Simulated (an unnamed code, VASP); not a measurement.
# BAs (honeycomb BAs, 2 layers, AB stacking) in two plane-wave programs

Aim: how closely do two programs agree when they are given the same cell, functional and k mesh? Of the first pair: The structure shown is the start of the unnamed-code relaxation below; VASP solves that cell, so the two are compared at the walk's first step.

Calculated with the unnamed code; plane waves, with VASP 6.6.1 beside it; PBE with D3(BJ).

### 1. The structure

The cell holds 4 atoms: 2 As and 2 B. Cell: a = 3.390 Å, b = 3.390 Å, c = 20.300 Å, α = 90.0°, β = 90.0°, γ = 120.0°. Vacuum lies along c.

### 2. The unnamed code: relaxation, PBE with D3(BJ)

The unnamed code runs on its default PAW (the set named soft_2) files.

The two programs are compared at the cell with which this relaxation starts, whose forces are those of its first step.

Contents of input.yaml:

```yaml
crystal:
  lattice:
    - [3.39, 0.0, 0.0]
    - [-1.695, 2.9358261188, 0.0]
    - [0.0, 0.0, 20.3]
  atoms:
    - { symbol: As, position: [0.6666666667, 0.3333333333, 0.4187192118] }
    - { symbol: B, position: [0.3333333333, 0.6666666667, 0.4187192118] }
    - { symbol: As, position: [0.0, 0.0, 0.5812807882] }
    - { symbol: B, position: [0.6666666667, 0.3333333333, 0.5812807882] }
kpoints:
  mp_grid: { grid: [12, 12, 1] }
hamiltonian:
  xc: pbe
  dispersion: d3bj
scf:
  occupations: { method: fermi_dirac, width: 0.05 }
  convergence: { dr2_threshold: 1.0e-08 }
efield:
  axis: 3
  dipole_correction: true
  ramp_position: 0.97
  ramp_width: 0.04
relax:
  f_tol: 0.01
  cell: { fix: [c, alpha, beta] }
output:
  write_potential: true
  write_density: true
  volumetric_format: npy
```

Run with:

```
$ dft run input.yaml --threads 4 --pin off --max-ram 8192MiB --backend cpu --events-out ev --progress --plain --runs-dir out
```

Numbers of over 12 decimals in the logs are rounded to 6 here.

Log:

```text
Warning: relax.cell: scf.convergence.dr2_threshold = 1e-8 eV is looser than the 4e-10 eV advised for a relaxation that steers and ends on the stress (1e-10 eV for each atom of the cell: 4). What an SCF threshold leaves in a stress goes as its square root, and in the free energy as the threshold itself, and one threshold admits the most on a small cell: [figures from the program's tests cut] Set scf.convergence.dr2_threshold to 4e-10 eV or tighter. The threshold is an SCF's pass mark: one that does not reach it within its budget of iterations ends unconverged, or closes short of it on a stop that the run arms, and scf.convergence.dr2_threshold's page says what that costs each kind of run
Engine: dft, aarch64-unknown-linux-gnu
Pseudopotentials: kind: paw
Pseudopotential: As, paw, valence charge 15, recommended cutoff 420 eV (normal), As.paw
Pseudopotential: B, paw, valence charge 3, recommended cutoff 420 eV (normal), B.paw
Functional definition: PBE
  parameter kappa = 0.804
  parameter beta = 0.066725
  exchange = pbe_x(kappa = kappa, mu = beta*pi^2/3)
  correlation = pbe_c(beta = beta)
Crystal: 4 atoms, lattice volume = 202.035 Å³
Basis set: ecut = 420 eV, 3979 PW (Γ), exchange–correlation on 48×48×288 points (8 copies of the dense FFT grid, shifted against one another)
Bands: 22, of which v1, the nominal top of the filled ones, is band 18 counted from 1 (17 counted from 0)
Symmetry: 6 space group operations
Space group: P3m1 (ITA 156), of the structure as read, at distance tolerance 5.9e-5 Å
k-points: 19 of 144 (time reversal used)
Non-local potential: As, projectors of the file, l = 0: 2, l = 1: 2, l = 2: 3, l = 3: 1
Non-local potential: B, projectors of the file, l = 0: 2, l = 1: 2, l = 2: 1
PAW form: soft (Blöchl's): semilocal exchange-correlation on the pseudo side does not see the compensation charge
PAW one-centre angular grid: As, 590 points (default); XC on 64 Gauss nodes
PAW one-centre angular grid: B, 110 points (default); XC on 64 Gauss nodes
Initial density: superposition of atomic densities (neutral atoms: chi_scale 0, normalization atom), corrected by the library's trained network
Initial wavefunctions: pseudopotential atomic-orbital guess
Functional: x = pbe(κ = 0.804, μ = 0.219515), c = pbe(β = 0.066725)
SCF iter   1: F=—  HF=-10023.360423 eV  |F-HF|=—  |Δ(HF+E_count)|=         —  Δρ=2.16e-3  dr2=1.76e-2  ethr=1.77e-3  p=0.000 e·Å  D=1.31e-4 V/Å  ΔV_dip=-0.00 eV  dr2_dipole=2.52e-3  V_vac-E_F(+/−)=4.62/4.63 eV  ⟨swp⟩=6.5  Hψ=2123  notcnv=0
efield: sawtooth ramp at fractional position 0.9700 (set: `efield.ramp_position`, or a place that a band, a saddle search or an elastic batch's reference lends), width 0.0400; the density the first Hamiltonian is built on has a dipole p = 0.000 e·Å; the dipole correction subtracts the counter field D = 1.31e-4 V/Å, which shifts the + side's vacuum level by -0.00 eV against the − side's; the planar-averaged density in the ramp window peaks in size at 2.7e-5 e/Å³
preconditioner: auto → none  [insulator: Δε(μ)=0.708 eV  Ē_g=9.526 eV  σ=0.050 eV  W_gap=1.00  n_scr=12 (ndim 8)  ℏωp=10.4 eV  f_vac=0.642  D(μ)=0.00/eV (n_scr^D=0)  ε∞_Penn≈2.2]
SCF iter   2: F=—  HF=-10023.365857 eV  |F-HF|=—  |Δ(HF+E_count)|=   5.43e-3  Δρ=1.29e-3  dr2=3.52e-2  ethr=4.88e-5  p=-0.037 e·Å  D=-3.35e-2 V/Å  ΔV_dip=0.68 eV  dr2_dipole=1.35e-2  V_vac-E_F(+/−)=5.06/4.38 eV  ⟨swp⟩=2.8  Hψ=807  notcnv=0
SCF iter   3: F=—  HF=-10023.360659 eV  |F-HF|=—  |Δ(HF+E_count)|=   5.20e-3  Δρ=7.16e-4  dr2=7.87e-3  ethr=4.88e-5  p=0.000 e·Å  D=4.21e-4 V/Å  ΔV_dip=-0.01 eV  dr2_dipole=2.89e-3  V_vac-E_F(+/−)=4.66/4.67 eV  ⟨swp⟩=2.9  Hψ=736  notcnv=0
SCF iter   4: F=—  HF=-10023.359396 eV  |F-HF|=—  |Δ(HF+E_count)|=   1.26e-3  Δρ=3.26e-4  dr2=4.62e-4  ethr=2.19e-5  p=-0.009 e·Å  D=-8.28e-3 V/Å  ΔV_dip=0.17 eV  dr2_dipole=1.03e-4  V_vac-E_F(+/−)=4.76/4.59 eV  ⟨swp⟩=1.4  Hψ=580  notcnv=0
SCF iter   5: F=—  HF=-10023.359494 eV  |F-HF|=—  |Δ(HF+E_count)|=   9.79e-5  Δρ=1.25e-4  dr2=5.84e-5  ethr=1.28e-6  p=-0.011 e·Å  D=-9.85e-3 V/Å  ΔV_dip=0.20 eV  dr2_dipole=2.14e-6  V_vac-E_F(+/−)=4.80/4.60 eV  ⟨swp⟩=2.0  Hψ=523  notcnv=0
SCF iter   6: F=—  HF=-10023.359503 eV  |F-HF|=—  |Δ(HF+E_count)|=   9.52e-6  Δρ=3.31e-5  dr2=1.35e-6  ethr=1.62e-7  p=-0.011 e·Å  D=-1.02e-2 V/Å  ΔV_dip=0.21 eV  dr2_dipole=3.80e-8  V_vac-E_F(+/−)=4.80/4.59 eV  ⟨swp⟩=2.0  Hψ=519  notcnv=0
SCF iter   7: F=—  HF=-10023.359509 eV  |F-HF|=—  |Δ(HF+E_count)|=   5.40e-6  Δρ=1.11e-5  dr2=2.32e-7  ethr=3.74e-9  p=-0.011 e·Å  D=-1.01e-2 V/Å  ΔV_dip=0.20 eV  dr2_dipole=5.67e-9  V_vac-E_F(+/−)=4.80/4.59 eV  ⟨swp⟩=2.8  Hψ=932  notcnv=0
[...]
SCF iter   7: F=—  HF=-10023.404359 eV  |F-HF|=—  |Δ(HF+E_count)|=   7.83e-7  Δρ=5.78e-6  dr2=3.34e-8  ethr=1.99e-9  p=-0.006 e·Å  D=-5.22e-3 V/Å  ΔV_dip=0.11 eV  dr2_dipole=9.68e-11  V_vac-E_F(+/−)=4.66/4.55 eV  ⟨swp⟩=2.3  Hψ=595  notcnv=0
SCF iter   8: F=-10023.404359 eV  HF=-10023.404359 eV  |F-HF|=4.00e-10  |Δ(HF+E_count)|=   3.69e-8  Δρ=9.76e-7  dr2=9.43e-10  ethr=2.78e-11  p=-0.006 e·Å  D=-5.22e-3 V/Å  ΔV_dip=0.11 eV  dr2_dipole=3.23e-12  V_vac-E_F(+/−)=4.66/4.55 eV  ⟨swp⟩=8.3  Hψ=2510  notcnv=0
SCF 3 converged in 8 iterations: F = -10023.404359 eV  dr2 = 9.43e-10
relax step   3: F+E_penalty+E_count = -10023.40435855 eV  Δ(F+E_penalty+E_count) = -1.904e-3 eV  max|allowed force component| = 5.128e-3 eV/Å  Δτ_max = 0.0306 Å  P = +0.015 GPa  Ω = 199.727 Å³  energy of the carried Pulay correction = +3.993e-4 eV  fix = [c, alpha, beta]  reactions: c -0.019 GPa  (8 SCF iters, accepted)
Initial wavefunctions: pseudopotential atomic-orbital guess (no wavefunctions were taken with the density)
iter 1 solved again at ethr=1.06e-7 eV; its pass at ethr=3.10e-3 eV (dr2=3.81e-5 eV) is discarded
SCF iter   1: F=—  HF=-10023.403979 eV  |F-HF|=—  |Δ(HF+E_count)|=         —  Δρ=1.08e-5  dr2=2.63e-8  ethr=1.06e-7  p=-0.006 e·Å  D=-5.22e-3 V/Å  ΔV_dip=0.11 eV  dr2_dipole=2.25e-14  V_vac-E_F(+/−)=4.66/4.55 eV  ⟨swp⟩=4.6  Hψ=3571  notcnv=0
efield: sawtooth ramp at fractional position 0.9700 (set: `efield.ramp_position`, or a place that a band, a saddle search or an elastic batch's reference lends), width 0.0400; the density the first Hamiltonian is built on has a dipole p = -0.006 e·Å; the dipole correction subtracts the counter field D = -5.22e-3 V/Å, which shifts the + side's vacuum level by +0.11 eV against the − side's; the planar-averaged density in the ramp window peaks in size at 5.8e-7 e/Å³
preconditioner: auto → none  [insulator: Δε(μ)=0.651 eV  Ē_g=9.607 eV  σ=0.050 eV  W_gap=1.00  n_scr=12 (ndim 8)  ℏωp=10.5 eV  f_vac=0.623  D(μ)=0.00/eV (n_scr^D=0)  ε∞_Penn≈2.2]
SCF iter   2: F=—  HF=-10023.403985 eV  |F-HF|=—  |Δ(HF+E_count)|=   6.13e-6  Δρ=5.67e-6  dr2=9.66e-9  ethr=2.78e-11  p=-0.006 e·Å  D=-5.22e-3 V/Å  ΔV_dip=0.11 eV  dr2_dipole=1.65e-11  V_vac-E_F(+/−)=4.66/4.55 eV  ⟨swp⟩=8.7  Hψ=3128  notcnv=0
SCF iter   3: F=-10023.403986 eV  HF=-10023.403986 eV  |F-HF|=2.89e-9  |Δ(HF+E_count)|=   4.93e-8  Δρ=1.85e-6  dr2=2.60e-9  ethr=2.68e-11  p=-0.006 e·Å  D=-5.21e-3 V/Å  ΔV_dip=0.11 eV  dr2_dipole=2.28e-10  V_vac-E_F(+/−)=4.66/4.55 eV  ⟨swp⟩=6.0  Hψ=2521  notcnv=0
SCF 4 converged in 3 iterations: F = -10023.403986 eV  dr2 = 2.60e-9
relax step   4: F+E_penalty+E_count = -10023.40398554 eV  Δ(F+E_penalty+E_count) = +3.730e-4 eV  max|allowed force component| = 5.130e-3 eV/Å  Δτ_max = 0.0000 Å  P = +0.013 GPa  Ω = 199.727 Å³  fix = [c, alpha, beta]  reactions: c -0.020 GPa  stress off target by 2.90e-2 GPa on what of the cell is left free  SCF on the basis re-selected at this cell (its energy is not comparable with the rows above)  (3 SCF iters)
basis re-selected at this cell: Δ(F+E_penalty+E_count) = +3.730e-4 eV, ΔP = -0.002 GPa vs the last step (what re-selecting the basis moved, of the pressure what is left beyond the Pulay correction that the steps carried, after the strain that the cell walked since its last selection, with what the two solves' SCF thresholds leave and, on support functions, any second-order correction that the steps lacked; it is no m [...]
WARN: The output density's exchange-correlation potential varies sharply where the density is thin. Do not read a vacuum level from v_tot or v_xc, or from such a field of the output density. On a cell that repeats whose density bears no net charge and no dipole along the vacuum's axis use v_es (v_loc + v_h of the components); under efield.dipole_correction with no amplitude use v_es + v_field, which holds any externa [...]
SCF converged after 3 iterations
Free energy (F): -10023.403986 eV
Harris-Foulkes:  -10023.403986 eV  (|F-HF|=2.89e-9)
Internal energy: -10023.403950 eV  (E = F + TS)
E sigma→0 (E₀):  -10023.403968 eV
Entropy (-TS):   -0.000035 eV (-0.009 meV/atom)
Fermi energy:    -0.320994 eV
Dipole field:    D = -0.005233 V/Å  (p = -0.005776 e·Å, saw-weighted, corrected)
Work function:   Φ+ = 4.6607 eV   Φ− = 4.5545 eV
Levels:          The Fermi level and band energies are counted from a zero that moves with the ramp; work functions are not
--- Per-component energies (eV) ---
  E_band       = -830.691201
  E_kinetic    = 299.693538
  E_local      = -22825.119270  (includes V_loc(G=0)·N_el)
  E_nonlocal   = -1315.084452
  E_hartree    = 11393.287153
  E_xc         = -219.949444
  E_vxc        = -231.229444  (∫ρ·V_xc dr)
  E_paw        = -3830.298334  (= ΣΔE_a)
  E_vpaw       = 454.433860  (= ΣTr[D̂ρ^β])
  E_aug_tail   = 0.000008  (compensation charges beyond the density's cutoff)
  E_efield     = 0.000015  (sawtooth field / dipole correction)
  E_vefield    = 0.041397  (∫n·V_field dr)
  E_ewald      = 6474.817765
  E_disp       = -0.750929  (pairwise vdW)
  E_smearing   = -0.000035  (= −TS)
  E_closure    = 0.000000  (closes the sum)
  Σ components = -10023.403986   (vs F -10023.403986, Δ=0.00e0)
--- Forces (eV/Å), atoms counted from 1 ---
  atom   1  As    -0.00000000     0.00000000     0.00096160
  atom   2  B      0.00000000    -0.00000000     0.00438166
  atom   3  As    -0.00000000     0.00000000    -0.00512622
  atom   4  B      0.00000000    -0.00000000    -0.00020100
  max |Σ_I F_I| component: 1.60e-5 eV/Å
--- Stress (GPa, compression-positive) ---
        0.029032      -0.000000       0.000000
       -0.000000       0.029032       0.000000
        0.000000       0.000000      -0.020002
  P = ⅓ Tr σ = 0.0127 GPa (0.127 kbar)
--- Band table (eV; the first three rows and the last of 19) ---
  k-point 0: bands = [... 14 lower, -2.2308, -2.2308, -2.0978, -2.0978, 3.0388, 3.1412, 3.3653, 3.7436]
  k-point 1: bands = [... 14 lower, -2.8727, -2.7268, -2.4476, -2.3066, 3.1666, 3.2731, 3.4821, 3.8549]
  k-point 2: bands = [... 14 lower, -4.0985, -3.4621, -2.9465, -2.7932, 2.9283, 3.1741, 3.5586, 4.1866]
  k-point 18: bands = [... 14 lower, -6.7475, -6.6146, -1.0766, -0.6505, 0.0002, 0.5139, 5.4853, 5.8772]
--- Relaxed structure (3 steps of the walk, 3 accepted, 1 SCFs on fresh bases) ---
  F+E_penalty+E_count = -10023.40398554 eV   max|allowed force component| = 5.130e-3 eV/Å   (the final SCF, on the basis selected at the relaxed cell)
  cell:  # Å, volume = 199.7271 Å³
    - [3.370584, -1.4370453536784968e-18, 0]
    - [-1.685292, 2.919012, 0]
    - [0, 0, 20.3]
  atoms:
    - { symbol: As, position: [0.666667, 0.333333, 0.411854] }
    - { symbol: B, position: [0.333333, 0.666667, 0.409337] }
    - { symbol: As, position: [1.3217652086348187e-17, -9.251858538489118e-17, 0.590598] }
    - { symbol: B, position: [0.666667, 0.333333, 0.588210] }
```

Wall time 8 s (4 threads of Arm Neoverse V1, shared host); peak memory 0.48 GiB.

### 3. VASP: single point, PBE with D3(BJ), start cell, pair 1

The same cell, functional, mesh and smearing now go to VASP, with its own data sets.

Lines of VASP's logs that name or quote its potential files are left out.

Contents of INCAR:

```
SYSTEM = BAs
PREC = Accurate
ENCUT = 420
EDIFF = 1E-06
NELM = 120
ISMEAR = -1
SIGMA = 0.05
LREAL = .FALSE.
ALGO = Normal
GGA = PE
IVDW = 12
NBANDS = 14
LORBIT = 11
LWAVE = .FALSE.
LCHARG = .FALSE.
ISIF = 2
LDIPOL = .TRUE.
IDIPOL = 3
DIPOL = 0.5 0.5 0.5
LVHAR = .TRUE.
LASPH = .TRUE.
GGA_COMPAT = .FALSE.
EFERMI = MIDGAP
NELMDL = -8
```

Contents of POSCAR:

```
BAs
1.0
    3.3900000000      0.0000000000      0.0000000000
   -1.6950000000      2.9358260000      0.0000000000
    0.0000000000      0.0000000000     20.3000000000
As B
2 2
Direct
    0.6666667234      0.3333334469      0.4187192118
    0.0000000567      0.0000001136      0.5812807882
    0.3333333901      0.6666667802      0.4187192118
    0.6666667234      0.3333334469      0.5812807882
```

Contents of KPOINTS:

```
Automatic mesh
0
Gamma
12 12 1
0 0 0
```

The projector-augmented-wave data sets are As and B (PBE family, release 64).

Run with:

```
$ mpirun -np 1 vasp_std
```

Log:

```text
[banner, memory and clock lines left out]
running    1 mpi-ranks, on    1 nodes
 distrk:  each k-point on    1 cores,    1 groups
 distr:  one band on    1 cores,    1 groups

 POSCAR found type information on POSCAR AsB
 POSCAR found :  2 types and       4 ions
 LDA part: xc-table for (Slater+PW92), standard interpolation
 POSCAR, INCAR and KPOINTS ok, starting setup
 FFT: planning ... GRIDC
 FFT: planning ... GRID_SOFT
 FFT: planning ... GRID
 WAVECAR not read
 entering main loop
       N       E                     dE             d eps       ncg     rms          rms(c)
DAV:   1     0.888945468962E+02    0.88895E+02   -0.47289E+03   532   0.701E+02
DAV:   2    -0.126864932350E+02   -0.10158E+03   -0.92837E+02   810   0.143E+02
DAV:   3    -0.222257105732E+02   -0.95392E+01   -0.94134E+01   694   0.531E+01
DAV:   4    -0.224419899407E+02   -0.21628E+00   -0.21577E+00   704   0.922E+00
DAV:   5    -0.224481548570E+02   -0.61649E-02   -0.61621E-02   728   0.148E+00
DAV:   6    -0.224483828006E+02   -0.22794E-03   -0.22794E-03   746   0.289E-01
DAV:   7    -0.224483904951E+02   -0.76945E-05   -0.76945E-05   724   0.489E-02
DAV:   8    -0.224483908432E+02   -0.34804E-06   -0.34809E-06   666   0.989E-03    0.691E+00
DAV:   9    -0.213194138115E+02    0.11290E+01   -0.20404E+00   700   0.839E+00    0.346E+00
DAV:  10    -0.212026777156E+02    0.11674E+00   -0.32164E-01   744   0.347E+00    0.154E+00
DAV:  11    -0.211692659184E+02    0.33412E-01   -0.98150E-02   712   0.178E+00    0.309E-01
DAV:  12    -0.211682027765E+02    0.10631E-02   -0.49406E-03   694   0.460E-01    0.204E-01
DAV:  13    -0.211673039825E+02    0.89879E-03   -0.10470E-03   706   0.233E-01    0.574E-02
DAV:  14    -0.211668536851E+02    0.45030E-03   -0.58781E-04   706   0.139E-01    0.697E-02
[...]
DAV:  18    -0.211676508556E+02   -0.61025E-04   -0.16912E-05   610   0.268E-02    0.522E-03
DAV:  19    -0.211676884662E+02   -0.37611E-04   -0.47196E-06   664   0.126E-02    0.397E-03
DAV:  20    -0.211676963171E+02   -0.78510E-05   -0.20015E-06   668   0.611E-03    0.244E-03
DAV:  21    -0.211677141938E+02   -0.17877E-04   -0.62190E-07   564   0.330E-03    0.816E-04
DAV:  22    -0.211677283755E+02   -0.14182E-04   -0.52556E-07   550   0.321E-03    0.133E-03
DAV:  23    -0.211677406361E+02   -0.12261E-04   -0.57793E-07   540   0.263E-03    0.348E-04
DAV:  24    -0.211677434860E+02   -0.28499E-05   -0.11182E-07   500   0.115E-03    0.515E-04
DAV:  25    -0.211677439016E+02   -0.41563E-06   -0.17166E-08   518   0.580E-04
   1 F= -.21958508E+02 E0= -.21958471E+02  d E =-.735400E-04
```

(Part 1 of 2 ends here.)

[Lines on the potential files, build, host, timing and source positions are cut from VASP's logs without a mark.]

[Logs are printed without paths, hosts, clocks, repeated set-up lines and the standing remarks that a program may print on its own settings, such as how far it seeks lower states.]

[Hosts, paths, dates, database ids (printed as entryN), source tags and the programs' standing remarks are cut or masked in the printed files.]

[VASP runs that did not converge can be left out without a line of their own.]
